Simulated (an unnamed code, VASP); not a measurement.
# AlGaN2 (random wurtzite alloy of AlN and GaN): VASP beside the unnamed code, part 2 of 2

One calculation is typed for both programs; each brings its own data sets. How far apart do they land? Of the first pair: The structure shown is the start of the unnamed-code relaxation below; VASP solves that cell, so the two are compared at the walk's first step.

VASP 6.6.1 and the unnamed code.

So far: The structure; the unnamed code: relaxation, PBE.

**3. VASP: single point, PBE, start cell, pair 1**

Level of this step: PBE; plane waves and PAW (Ga_d, N, Al) (VASP).

The same cell, functional and mesh now go to VASP, with its own data sets.

Lines of VASP's logs that name or quote its potential files are left out.

INCAR reads:

```
SYSTEM = AlGaN2
PREC = Accurate
ENCUT = 520
EDIFF = 1E-06
NELM = 120
ISMEAR = 0
SIGMA = 0.01
LREAL = Auto
ALGO = Normal
GGA = PE
NBANDS = 288
LORBIT = 11
LWAVE = .FALSE.
LCHARG = .FALSE.
ISIF = 2
LASPH = .TRUE.
GGA_COMPAT = .FALSE.
EFERMI = MIDGAP
NCORE = 2
```

POSCAR reads:

```
AlGaN2
1.0
    9.4515000000      0.0000000000      0.0000000000
   -4.7257500000      8.1852400000      0.0000000000
    0.0000000000      0.0000000000     10.1670000000
Ga N Al
18 36 18
Direct
    0.0017656624      0.0021135605      0.0010622603
    0.0014411493      0.0016126589      0.4991246189
    0.0017502385      0.3377542992      0.4964492967
    0.9962714316      0.6649652301      0.9973443494
    0.9939897608      0.6639145584      0.5025769647
    0.1145170746      0.8901144010      0.7490803580
    0.3336618286      0.9980648093      0.5020458346
    0.3364736831      0.3356040874      0.5021638635
    0.3295532104      0.6664068494      0.9988590538
    0.4465129634      0.8916293230      0.7488147930
    0.6704145946      0.0034330087      0.0017999410
    0.7793602904      0.2224247548      0.2483426773
    0.6678575455      0.0037995221      0.5026261434
    0.7824356268      0.2205555366      0.7535064424
    0.6650427346      0.3326353290      0.4968230550
    0.6655320651      0.6664923692      0.0015933904
    0.7763146193      0.8864492672      0.2494246090
    0.7771850182      0.8896501508      0.7487361070
    0.1109736819      0.2251003025      0.0606176847
    0.9967568976      0.0015760075      0.3090882266
    0.1094966723      0.2244527955      0.5606471919
    0.0029927226      0.0047158055      0.8092947772
    0.1047782475      0.5522745821      0.0604406413
    0.9988122033      0.3345656328      0.3109766893
    0.1102671058      0.5547668731      0.5613652011
    0.9995322218      0.3349687975      0.8095308351
    0.1108297076      0.8875854587      0.0585325071
    0.9967909486      0.6645864996      0.3095800138
    0.1114747007      0.8886849989      0.5624274614
    0.0017251347      0.6703285426      0.8073669716
    0.4471424811      0.2227301826      0.0596537818
    0.3306760138      0.9988222703      0.3120586210
    0.4448473322      0.2193460424      0.5583456280
    0.3317585008      0.0000244342      0.8122946789
    0.4457072175      0.5582609673      0.0616110947
    0.3344182953      0.3368257986      0.3131897315
    0.4498052910      0.5621826605      0.5598898397
    0.3356399123      0.3357140414      0.8072095997
    0.4443038902      0.8888193871      0.0651519622
    0.3317559947      0.6665168034      0.3097275499
    0.4408894818      0.8882329657      0.5617684666
    0.3369582208      0.6697054698      0.8094718206
    0.7806862857      0.2251613881      0.0570669814
    0.6683120333      0.9981381120      0.3120881283
    0.7752665562      0.2258333293      0.5628307269
    0.6685150453      0.0035063114      0.8104357234
    0.7768222131      0.5557075907      0.0625651618
    0.6677012327      0.3325986776      0.3089701977
    0.7795117554      0.5581876646      0.5610701288
    0.6647635813      0.3315480059      0.8117045343
    0.7817194621      0.8961374376      0.0600078686
    0.6681516016      0.6656371713      0.3100226222
    0.7800639176      0.8880863603      0.5564965083
    0.6642084116      0.6656860397      0.8102881873
    0.1110568285      0.2221559783      0.2481164552
    0.1106171928      0.2239641110      0.7472410741
    0.9993520666      0.3363859826      0.0004524442
    0.1087186653      0.5546324848      0.2485000492
    0.1067937418      0.5521157596      0.7499163962
    0.1092953874      0.8893202887      0.2538015147
    0.3372126342      0.0010506717      0.0005508016
    0.4466809880      0.2270550405      0.2481754697
    0.4453008300      0.2220093730      0.7490410150
    0.3367317850      0.3325864605      0.9994000197
    0.4439657775      0.5523234505      0.2490803580
    0.4506670278      0.5595681984      0.7518835448
    0.4416496835      0.8861560565      0.2500737681
    0.3323163997      0.6655638686      0.5002557293
    0.6657249036      0.3330262766      0.9982492377
    0.7748640293      0.5534840762      0.2491393725
    0.7755498244      0.5548768271      0.7488738074
    0.6667609807      0.6609091487      0.5028622012
```

KPOINTS reads:

```
Automatic mesh
0
Gamma
1 1 1
0 0 0
```

Potentials, in the order of the species: Ga_d, N and Al (PBE family, release 64).

Run with:

```bash
$ mpirun -np 8 vasp_gam
```

Numbers of over 12 decimals in the logs are rounded to 6 here.

Log:

```text
[banner, memory and clock lines left out]
running    8 mpi-ranks, on    1 nodes
[...]
LDA part: xc-table for (Slater+PW92), standard interpolation
 POSCAR, INCAR and KPOINTS ok, starting setup
[...]
entering main loop
       N       E                     dE             d eps       ncg     rms          rms(c)
DAV:   1     0.105546775144E+05    0.10555E+05   -0.17196E+05   624   0.288E+03
DAV:   2     0.250774586826E+04   -0.80469E+04   -0.75220E+04   576   0.863E+02
DAV:   3    -0.162619819094E+03   -0.26704E+04   -0.24586E+04   784   0.328E+02
DAV:   4    -0.536228823545E+03   -0.37361E+03   -0.36681E+03   744   0.131E+02
[...]
DAV:  18    -0.480251751165E+03   -0.10653E-05   -0.11408E-05   624   0.328E-02    0.492E-03
DAV:  19    -0.480251752557E+03   -0.13914E-05   -0.99259E-06   568   0.145E-02    0.327E-03
DAV:  20    -0.480251752747E+03   -0.19080E-06   -0.22282E-06   440   0.127E-02
   1 F= -.48025175E+03 E0= -.48025175E+03  d E =0.000000E+00
```

OUTCAR, selected parts (step 3):

```text
  Total       27.9584160     27.6489149     23.1644112      1.2059103     -1.3495942      0.9337795
  in kB       56.9505818     56.3201359     47.1853160      2.4564086     -2.7490890      1.9020850
  external PRESSURE =      53.4853446 kB  Pullay stress =       0.0000000 kB

 POSITION                                       TOTAL-FORCE (eV/Angst)
 -----------------------------------------------------------------------------------
      0.00670      0.01730      0.01080         0.311375      0.006822     -0.472448
      0.00600      0.01320      5.07460         0.025645      0.027255     -0.008015
     -1.57960      2.76460      5.04740        -0.365364     -0.604207      0.606052
      6.27380      5.44290     10.14000         0.068225      0.467304      0.116319
      6.25720      5.43430      5.10970         1.132158      0.637629     -0.712815
     -3.12410      7.28580      7.61590        -0.675270      0.258813      0.319312
     -1.56300      8.16940      5.10430        -0.457866      0.003210     -0.587443
      1.59420      2.74700      5.10550        -0.365736     -0.064534      0.155265
     -0.03450      5.45470     10.15540         0.225669      0.128871      0.169634
      0.00660      7.29820      7.61320        -0.249578     -0.101765      0.374495
      6.32020      0.02810      0.01830        -0.580285     -0.395246     -0.248171
      6.31500      1.82060      2.52490        -0.105235     -0.499248      0.008680
      6.29430      0.03110      5.11020         0.139306     -0.423251     -0.368467
      6.35290      1.80530      7.66090        -1.136673      0.624428     -0.684731
[...]
-----------------------------------------------------------------------------------
    total drift:                               -0.009458     -0.000565     -0.025916

  FREE ENERGIE OF THE ION-ELECTRON SYSTEM (eV)
  ---------------------------------------------------
  free  energy   TOTEN  =      -480.2517527474 eV

  energy  without entropy=     -480.2517527474  energy(sigma->0) =     -480.25175275

[... 3 further parts left out ...]
[key lines of the parts left out:]
E-fermi :   7.3129
```

The run ends at a pressure of 5.35 GPa, with forces up to 1.8 eV/Å.

**4. Differences**

Known differences besides the potentials themselves: fixed occupations in the unnamed code, narrow Gaussian smearing in VASP; the cutoff is 420 eV in the unnamed code and 520 eV in VASP (PREC = Accurate, projectors in real space). Total energies have different zeros and are not compared.

Forces on 9 of the 72 atoms, those with the largest forces and the largest differences (eV/Å; atoms numbered as in POSCAR):

| atom | unnamed code x, y, z | VASP x, y, z |
| --- | --- | --- |
| N20 | 1.468, 0.545, -0.557 | 1.475, 0.546, -0.563 |
| N24 | 1.145, 0.365, -1.291 | 1.150, 0.370, -1.290 |
| N26 | 1.395, 0.533, 0.772 | 1.394, 0.531, 0.774 |
| N30 | -0.262, -1.740, -0.455 | -0.260, -1.743, -0.460 |
| N36 | 0.106, -0.589, -1.530 | 0.106, -0.589, -1.540 |
| N39 | -0.521, 0.523, -0.191 | -0.531, 0.528, -0.184 |
| N44 | -1.442, -0.072, -0.515 | -1.450, -0.081, -0.520 |
| N49 | -1.311, -0.635, 0.891 | -1.307, -0.621, 0.892 |
| N50 | -0.497, 0.730, -0.019 | -0.508, 0.737, -0.015 |

The forces differ by 4.6 meV/Å r.m.s., which is 0.8 % of the r.m.s. force of 0.588 eV/Å (both taken over all components).

**5. The unnamed code: relaxation, PBE**

This run makes the geometry at which the two programs are then compared. The cell compared in this pair holds 806.38 Å³, against 786.55 Å³ for the pair before.

The structure compared here is the end of the unnamed-code relaxation.

This is the run of step 2 again, met here at its other cell.

**6. VASP: single point, PBE, relaxed cell, pair 2**

The same cell, functional and mesh now go to VASP, with its own data sets.

INCAR, as its differences from that of step 3:

```diff
@@ -2,3 +2,3 @@
 PREC = Accurate
-ENCUT = 520
+ENCUT = 600
 EDIFF = 1E-06
```

POSCAR reads:

```
AlGaN2
1.0
    9.5427160000      0.0000520000      0.0000480000
   -4.7713130000      8.2631080000     -0.0000390000
    0.0000520000     -0.0000190000     10.2263530000
Ga N Al
18 36 18
Direct
    0.0025600000      0.0026400000      0.0004400000
    0.0011900000      0.0021100000      0.4982700000
    0.0025500000      0.3353200000      0.4996400000
    0.9994700000      0.6653100000      0.0009400000
    0.9994800000      0.6659600000      0.4988000000
    0.1125100000      0.8897100000      0.7508300000
    0.3344800000      0.0018500000      0.4973000000
    0.3342000000      0.3348700000      0.5002700000
    0.3325600000      0.6655700000      0.0009800000
    0.4420900000      0.8883900000      0.7493900000
    0.6652600000      0.0010000000      0.0001900000
    0.7785900000      0.2248700000      0.2469700000
    0.6657600000      0.9996900000      0.4980600000
    0.7796200000      0.2263600000      0.7521700000
    0.6652800000      0.3349400000      0.4997400000
    0.6645800000      0.6636000000      0.9994100000
    0.7773800000      0.8869800000      0.2505800000
    0.7779500000      0.8880100000      0.7479800000
    0.1146900000      0.2291100000      0.0608600000
    0.0067000000      0.0044800000      0.3050100000
    0.1120000000      0.2234300000      0.5669300000
    0.0028500000      0.0061600000      0.8085600000
    0.1087700000      0.5507100000      0.0645200000
    0.0060100000      0.3364000000      0.3066500000
    0.1170300000      0.5592300000      0.5632900000
    0.0066500000      0.3377200000      0.8130600000
    0.1161600000      0.8912900000      0.0625800000
    0.9997900000      0.6668800000      0.3043500000
    0.1118700000      0.8895400000      0.5591000000
    0.9970700000      0.6610700000      0.8071100000
    0.4444300000      0.2233500000      0.0589600000
    0.3339100000      0.0017800000      0.3034100000
    0.4439300000      0.2223700000      0.5678700000
    0.3364500000      0.0059300000      0.8161100000
    0.4417600000      0.5504700000      0.0652900000
    0.3333200000      0.3329800000      0.3056600000
    0.4467300000      0.5613300000      0.5613600000
    0.3340600000      0.3352000000      0.8122000000
    0.4408900000      0.8908300000      0.0638300000
    0.3332400000      0.6668100000      0.3108200000
    0.4408400000      0.8839600000      0.5569800000
    0.3309600000      0.6614600000      0.8076900000
    0.7810700000      0.2291600000      0.0540000000
    0.6614700000      0.9987400000      0.3060900000
    0.7783600000      0.2237800000      0.5597500000
    0.6663100000      0.0001200000      0.8089900000
    0.7747200000      0.5505900000      0.0642700000
    0.6627500000      0.3358800000      0.3064200000
    0.7753300000      0.5588100000      0.5636000000
    0.6639800000      0.3376400000      0.8132400000
    0.7774500000      0.8881300000      0.0593600000
    0.6633100000      0.6604300000      0.3131500000
    0.7756800000      0.8841200000      0.5554500000
    0.6632100000      0.6611200000      0.8063800000
    0.1135500000      0.2244900000      0.2480300000
    0.1139200000      0.2259600000      0.7535300000
    0.0019400000      0.3351400000      0.0006200000
    0.1127300000      0.5569600000      0.2507100000
    0.1115100000      0.5550300000      0.7508100000
    0.1122100000      0.8893800000      0.2492000000
    0.3343300000      0.0020300000      0.0030500000
    0.4435400000      0.2230700000      0.2472100000
    0.4442900000      0.2244400000      0.7551900000
    0.3338400000      0.3339700000      0.0013200000
    0.4438000000      0.5552800000      0.2523800000
    0.4432200000      0.5540400000      0.7498200000
    0.4418100000      0.8875000000      0.2504700000
    0.3335500000      0.6661300000      0.4998000000
    0.6653000000      0.3342700000      0.0007000000
    0.7769200000      0.5559900000      0.2506800000
    0.7765900000      0.5547200000      0.7507000000
    0.6650400000      0.6652800000      0.5006900000
```

KPOINTS is that of step 3.

Run with:

```bash
$ mpirun -np 8 vasp_gam
```

Log:

```text
[banner, memory and clock lines left out]
running    8 mpi-ranks, on    1 nodes
[...]
|                                                                             |
|           W    W    AA    RRRRR   N    N  II  N    N   GGGG   !!!           |
|           W    W   A  A   R    R  NN   N  II  NN   N  G    G  !!!           |
|           W    W  A    A  R    R  N N  N  II  N N  N  G       !!!           |
|           W WW W  AAAAAA  RRRRR   N  N N  II  N  N N  G  GGG   !            |
|           WW  WW  A    A  R   R   N   NN  II  N   NN  G    G                |
|           W    W  A    A  R    R  N    N  II  N    N   GGGG   !!!           |
|                                                                             |
|     Inconsistent Bravais lattice types found for crystalline and            |
|     reciprocal lattice:                                                     |
|                                                                             |
|        Crystalline: base centered orthorhombic                              |
[...]
|                                                                             |
|     Suggested SOLUTIONS:                                                    |
|      ) Refine the lattice parameters of your structure,                     |
|      ) and/or try changing SYMPREC.                                         |
|                                                                             |

 LDA part: xc-table for (Slater+PW92), standard interpolation
 POSCAR, INCAR and KPOINTS ok, starting setup
[...]
entering main loop
       N       E                     dE             d eps       ncg     rms          rms(c)
DAV:   1     0.111556622563E+05    0.11156E+05   -0.18960E+05   632   0.311E+03
DAV:   2     0.273981759210E+04   -0.84158E+04   -0.78301E+04   576   0.947E+02
DAV:   3    -0.108542756677E+03   -0.28484E+04   -0.26527E+04   760   0.352E+02
DAV:   4    -0.531190157547E+03   -0.42265E+03   -0.41319E+03   744   0.139E+02
[...]
DAV:  17    -0.482262723942E+03   -0.18170E-04   -0.23210E-04   824   0.559E-02    0.845E-03
DAV:  18    -0.482262725003E+03   -0.10608E-05   -0.21439E-05   832   0.317E-02    0.598E-03
DAV:  19    -0.482262725377E+03   -0.37473E-06   -0.44329E-06   496   0.158E-02
   1 F= -.48226273E+03 E0= -.48226273E+03  d E =0.000000E+00
```

From OUTCAR (step 6):

```text
 POSITION                                       TOTAL-FORCE (eV/Angst)
 -----------------------------------------------------------------------------------
      0.01183      0.02181      0.00450        -0.002159     -0.002145     -0.000706
      0.00131      0.01743      5.09548         0.001490     -0.002047      0.002931
     -1.57556      2.77078      5.10948         0.000513     -0.002079      0.002026
      6.36326      5.49758      0.00963        -0.000619     -0.000993      0.001505
      6.36028      5.50294      5.10093        -0.001672      0.005495      0.002068
     -3.17139      7.35176      7.67822        -0.001788      0.001884     -0.002759
      3.18305      0.01529      5.08558        -0.002449     -0.001711      0.005593
      1.59143      2.76707      5.11594         0.001547     -0.003041      0.002889
     -0.00212      5.49969      0.01001         0.000269     -0.001166      0.001020
     -0.02001      7.34087      7.66351         0.003165      0.001499     -0.000742
      6.34362      0.00830      0.00197         0.003673     -0.002315     -0.002313
      6.35695      1.85816      2.52563         0.000590     -0.001644     -0.000634
      1.58335      8.26057      5.09333         0.000630      0.001023      0.002803
      6.35970      1.87046      7.69198        -0.001575     -0.004166     -0.000406
[...]
-----------------------------------------------------------------------------------
    total drift:                                0.007329      0.000113     -0.011549

  FREE ENERGIE OF THE ION-ELECTRON SYSTEM (eV)
  ---------------------------------------------------
  free  energy   TOTEN  =      -482.2627253774 eV

  energy  without entropy=     -482.2627253774  energy(sigma->0) =     -482.26272538
```

The run ends at a pressure of -0.21 GPa, with forces up to 0.018 eV/Å.

**7. Side by side**

What differs besides the data sets and the points named for the pairs above, as far as they apply: the cutoff is 420 eV in the unnamed code and 600 eV in VASP (PREC = Accurate, projectors in real space). Total energies have different zeros and are not compared.

The two programs side by side:

| quantity | unnamed code | VASP | difference |
| --- | --- | --- | --- |
| pressure (GPa) | 0.00 | -0.21 | +0.20 |
| gap on the k mesh (eV) | 2.729 | 2.735 | -0.006 |

The largest component of a force difference here is 15 meV/Å. A gap on the mesh is an upper bound, since the band edges may lie between its points.

**8. What came out**

```yaml
r_m_s_force_difference_single_point_pbe_start_cell_pair_1: 0.79 % of the r.m.s. force
difference_in_gap_on_the_k_mesh_single_point_pbe_relaxed_cell_pair_2: -0.0056 eV
```

The r.m.s. force difference is 0.79 % of the r.m.s. force (single point, PBE, start cell, pair 1), within the 3 % picked in this series as the mark of a large difference. Such differences can come from data sets, numerical settings and the points named under the comparisons, not from the functional's error against experiment.

[Lines on the potential files, build, host, timing and source positions are cut from VASP's logs without a mark.]

[Logs are printed without paths, hosts, clocks, repeated set-up lines and the standing remarks that a program may print on its own settings, such as how far it seeks lower states.]

[Hosts, paths, dates, database ids (printed as entryN), source tags and the programs' standing remarks are cut or masked in the printed files.]

[VASP runs that did not converge can be left out without a line of their own.]
